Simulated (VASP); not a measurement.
# YReS (P4/mmm) in VASP: further runs, part 2 of 2

VASP 6.6.1.

**3. Relaxation of the atoms, RPBE**

The input, INCAR:

```
PREC = Accurate
ENCUT = 520
EDIFF = 1E-6
ISMEAR = 0
SIGMA = 0.05
LREAL = F
LASPH = T
NELM = 80
ALGO = Fast
ISIF = 2
LWAVE = F
LCHARG = F
GGA = RP
IBRION = 2
NSW = 60
EDIFFG = -0.01
```

The input, KPOINTS:

```
Automatic mesh
0
Gamma
  7 7 7
```

The input, POSCAR:

```
YReS
1.0
    3.8891707800      0.0000000000      0.0000000000
    0.0000000000      3.8891707800      0.0000000000
    0.0000000000      0.0000000000      3.9691365600
Y Re S
1 1 1
Direct
    0.0000000000      0.0000000000      0.0000000000
    0.5000000000      0.5000000000      0.5000000000
    0.5000000000      0.5000000000      0.0000000000
```

Potentials or basis: VASP PAW PBE potentials, release 64 (Y_sv, Re, S).

Command:

```sh
$ cat potpaw_PBE.64/Y_sv/POTCAR potpaw_PBE.64/Re/POTCAR potpaw_PBE.64/S/POTCAR > POTCAR
$ mpirun -np 1 vasp_std > vasp.out
```

OUTCAR:

```text
PREC = Accurate
   ENCUT = 520
   EDIFF = 1E-6
   ISMEAR = 0
   LREAL = F
   LASPH = T
   NELM = 80
   ISIF = 2
   GGA = RP
   IBRION = 2
   NSW = 60
   EDIFFG = -0.01

 ion  position               nearest neighbor table
   1  0.000  0.000  0.000-   3 2.75   3 2.75   3 2.75   3 2.75   2 3.39   2 3.39   2 3.39   2 3.39
                             2 3.39   2 3.39   2 3.39   2 3.39
   2  0.500  0.500  0.500-   3 1.98   3 1.98   1 3.39   1 3.39   1 3.39   1 3.39   1 3.39   1 3.39
                             1 3.39   1 3.39
   3  0.500  0.500  0.000-   2 1.98   2 1.98   1 2.75   1 2.75   1 2.75   1 2.75

  LATTYP: Found a simple tetragonal cell.
 ALAT       =     3.8891707800
 C/A-ratio  =     1.0205611387

  Lattice vectors:

 A1 = (   3.8891707800,   0.0000000000,   0.0000000000)
 A2 = (   0.0000000000,   3.8891707800,   0.0000000000)
 A3 = (   0.0000000000,   0.0000000000,   3.9691365600)

Analysis of symmetry for initial positions (statically):
=====================================================================
 Subroutine PRICEL returns:
 Original cell was already a primitive cell.

 Routine SETGRP: Setting up the symmetry group for a
 simple tetragonal supercell.

 Subroutine GETGRP returns: Found 16 space group operations
 (whereof 16 operations were pure point group operations)
 out of a pool of 16 trial point group operations.

The static configuration has the point symmetry D_4h.

Analysis of symmetry for dynamics (positions and initial velocities):
=====================================================================
 Subroutine PRICEL returns:
 Original cell was already a primitive cell.

 Routine SETGRP: Setting up the symmetry group for a
 simple tetragonal supercell.

 Subroutine GETGRP returns: Found 16 space group operations
 (whereof 16 operations were pure point group operations)
 out of a pool of 16 trial point group operations.

The dynamic configuration has the point symmetry D_4h.

 Subroutine INISYM returns: Found 16 space group operations
 (whereof 16 operations are pure point group operations),
 and found     1 'primitive' translations

----------------------------------------------------------------------------------------

                                     Primitive cell

  volume of cell :      60.0358

  direct lattice vectors                    reciprocal lattice vectors
     3.889170780  0.000000000  0.000000000     0.257124219  0.000000000  0.000000000
     0.000000000  3.889170780  0.000000000     0.000000000  0.257124219  0.000000000
     0.000000000  0.000000000  3.969136560     0.000000000  0.000000000  0.251943964

  length of vectors
     3.889170780  3.889170780  3.969136560     0.257124219  0.257124219  0.251943964

  position of ions in fractional coordinates (direct lattice)
     0.000000000  0.000000000  0.000000000
     0.500000000  0.500000000  0.500000000
     0.500000000  0.500000000  0.000000000

  ion indices of the primitive-cell ions
   primitive index   ion index
                 1           1
                 2           2
                 3           3

[... 27 lines left out ...]
            Coordinates               Weight
  0.000000  0.000000  0.000000      1.000000
  0.142857  0.000000  0.000000      4.000000
  0.285714  0.000000  0.000000      4.000000
  0.428571  0.000000  0.000000      4.000000
  0.142857  0.142857  0.000000      4.000000
  0.285714  0.142857  0.000000      8.000000
[... 16 lines left out ...]
  0.285714  0.000000  0.285714      8.000000
  0.428571  0.000000  0.285714      8.000000
 [... further k-points ...]
   k-points           NKPTS =     40   k-points in BZ     NKDIM =     40   number of bands    NBANDS=     16
   number of dos      NEDOS =    301   number of ions     NIONS =      3
   total plane-waves  NPLWV =  27000
   dimension x,y,z NGX =    30 NGY =   30 NGZ =   30
   dimension x,y,z NGXF=    60 NGYF=   60 NGZF=   60
   ions per type =               1   1   1
   NGX,Y,Z   is equivalent  to a cutoff of  12.82, 12.82, 12.57 a.u.
   NGXF,Y,Z  is equivalent  to a cutoff of  25.65, 25.65, 25.13 a.u.
 SYSTEM =  unknown system
   PREC   = accura    normal or accurate (medium, high low for compatibility)
   ISTART =      0    job   : 0-new  1-cont  2-samecut
   ICHARG =      2    charge: 1-file 2-atom 10-const
   ISPIN  =      1    spin polarized calculation?
   LNONCOLLINEAR =      F non collinear calculations
   LSORBIT =      F    spin-orbit coupling
   LASPH  =      T    aspherical Exc in radial PAW
   ENCUT  =  520.0 eV  38.22 Ry    6.18 a.u.   7.23  7.23  7.38*2*pi/ulx,y,z
   NELM   =     80;   NELMIN=  2; NELMDL= -5     # of ELM steps
   EDIFF  = 0.1E-05   stopping-criterion for ELM
   LREAL  =      F    real-space projection
   EDIFFG = -.1E-01   stopping-criterion for IOM
   NSW    =     60    number of steps for IOM
   IBRION =      2    ionic relax: 0-MD 1-quasi-New 2-CG
   NFREE  =      1    steps in history (QN), initial steepest desc. (CG)
   ISIF   =      2    stress and relaxation
   ISYM   =      2    0-nonsym 1-usesym 2-fastsym
   POTIM  = 0.5000    time-step for ionic-motion
   TEBEG  =    0.0;   TEEND  =   0.0 temperature during run
   PSTRESS=    0.0 pullay stress
   NELECT =      24.0000    total number of electrons
   NUPDOWN=      -1.0000    fix difference up-down
   EMIN   =  10.00;   EMAX   =-10.00  energy-range for DOS
   EFERMI =   0.00;   METHOD = LEGACY
   ISMEAR =     0;   SIGMA  =   0.05  broadening in eV -4-tet -1-fermi 0-gaus
   EFERMI_NEDOS =   21; number of points for ismear=-14 and -15
   IALGO  =     68    algorithm
   IMIX   =      4    mixing-type and parameters
     AMIX     =   0.40;   BMIX     =  1.00
     AMIX_MAG =   1.60;   BMIX_MAG =  1.00
  volume/ion in A,a.u.               =      20.01       135.05
  Fermi-wavevector in a.u.,A,eV,Ry     =   1.205985  2.278981 19.788309  1.454400
  Thomas-Fermi vector in A             =   2.341665
   LORBIT       =      0    0 simple, 1 ext, 2 COOP (PROOUT), +10 PAW based schemes
   GGA     = RP    functional components
   LHFCALC =     F    Hartree Fock is set to
   AEXX    =    0.0000 exact exchange contribution
   IVDW    =     0    specifies the selected vdW correction
   LEPSILON=     F    determine dielectric tensor
   LRPA    =     F    only Hartree local field effects (RPA)
 conjugate gradient relaxation of ions
 non-spin polarized calculation
 RMM-DIIS sequential band-by-band and
 Gauss-broadening in eV      SIGMA  =   0.05
  energy-cutoff  :      520.00
  volume of cell :       60.04
 maximum number of plane-waves:      1629
 NGX is ok and might be reduce to    30
   NGX = 15   NGY = 15   NGZ = 15

 number of electron      24.0000001 magnetization

 Free energy of the ion-electron system (eV)
  ---------------------------------------------------
  ext. energy  EPLUGINS =         0.00000000
  ---------------------------------------------------
  free energy    TOTEN  =       -20.63040662 eV

  energy without entropy =      -20.62443624  energy(sigma->0) =      -20.62742143

 E-fermi :   6.1058     XC(G=0): -10.8947

 val. band max:        6.1033042355   @ k =   0.2857   0.1429   0.2857
 cond. band min:       6.1069825582   @ k =   0.4286   0.2857   0.2857
 fundamental gap:      0.0036783227
 Fermi energy:         6.1057906589

 k-point     1 :       0.0000    0.0000    0.0000
  band No.  band energies     occupation
      1     -36.9206      2.00000
      2     -16.9679      2.00000
      3     -16.9679      2.00000
      4     -16.7375      2.00000
      5     -10.6652      2.00000
      6       1.3864      2.00000
[... 433 lines left out ...]
      3     -16.9342      2.00000
      4     -16.7881      2.00000
      5      -9.0752      2.00000
      6      -1.5726      2.00000
[... 8 lines left out ...]
     15       8.7755      0.00000
     16      10.1196      0.00000

 [... further k-points ...]

------------------------ aborting loop because EDIFF is reached ----------------------------------------

  FORCE on cell =-STRESS in cart. coord.  units (eV):
  Direction    XX          YY          ZZ          XY          YZ          ZX
  --------------------------------------------------------------------------------------
  -------------------------------------------------------------------------------------
  Total       -0.1443271     -0.1443271     31.9171477      0.0000000      0.0000000     -0.0000000
  in kB       -3.8516635     -3.8516635    851.7744056      0.0000000      0.0000000     -0.0000000
  external PRESSURE =     281.3570262 kB  Pullay stress =       0.0000000 kB

 VOLUME and BASIS-vectors are now :
 -----------------------------------------------------------------------------
  energy-cutoff  :      520.00
  volume of cell :       60.04
      direct lattice vectors                 reciprocal lattice vectors
     3.889170780  0.000000000  0.000000000     0.257124219  0.000000000  0.000000000
     0.000000000  3.889170780  0.000000000     0.000000000  0.257124219  0.000000000
     0.000000000  0.000000000  3.969136560     0.000000000  0.000000000  0.251943964

 POSITION                                       TOTAL-FORCE (eV/Angst)
 -----------------------------------------------------------------------------------
      0.00000      0.00000      0.00000         0.000000      0.000000      0.000000
      1.94459      1.94459      1.98457         0.000000      0.000000      0.000000
      1.94459      1.94459      0.00000         0.000000      0.000000      0.000000
 -----------------------------------------------------------------------------------
    total drift:                                0.000000      0.000000      0.000000

  FREE ENERGIE OF THE ION-ELECTRON SYSTEM (eV)
  ---------------------------------------------------
  free  energy   TOTEN  =       -20.6304066169 eV

  energy  without entropy=      -20.6244362441  energy(sigma->0) =      -20.62742143

 reached required accuracy - stopping structural energy minimisation
```

CONTCAR:

```text
YReS
   1.00000000000000
     3.8891707800000002    0.0000000000000000    0.0000000000000000
     0.0000000000000000    3.8891707800000002    0.0000000000000000
     0.0000000000000000    0.0000000000000000    3.9691365599999999
  Y               Re              S
     1     1     1
Direct
     0.0000000000000000    0.0000000000000000    0.0000000000000000
     0.5000000000000000    0.5000000000000000    0.5000000000000000
     0.5000000000000000    0.5000000000000000    0.0000000000000000

  0.00000000E+00  0.00000000E+00  0.00000000E+00
  0.00000000E+00  0.00000000E+00  0.00000000E+00
  0.00000000E+00  0.00000000E+00  0.00000000E+00
```

Wall time 69 s (1 thread of AMD EPYC 9R45 (Zen 5), shared host); peak memory 0.18 GiB.

What came out:

- Free energy: -20.6304 eV
- Pressure after relaxing: 28.1 GPa
- Band gap on the k mesh: none (metal or under the smearing width)

Stress tensor (GPa, compression positive):
```
-0.39  0.00  0.00
 0.00 -0.39  0.00
 0.00  0.00 85.18
```

Final structure:
```
Y Re S
1.0
     3.88917    0.00000    0.00000
     0.00000    3.88917    0.00000
     0.00000    0.00000    3.96914
Y Re S
1 1 1
Direct
  0.00000 0.00000 0.00000
  0.50000 0.50000 0.50000
  0.50000 0.50000 0.00000
```

Caveat: the relaxation stopped at its first step, so nothing moved; the pressure on the cell as given is tens of GPa; the PAW data sets were made with another functional, which shifts forces and pressure a little. The run has no spin-orbit coupling, so splittings on Re are missing.
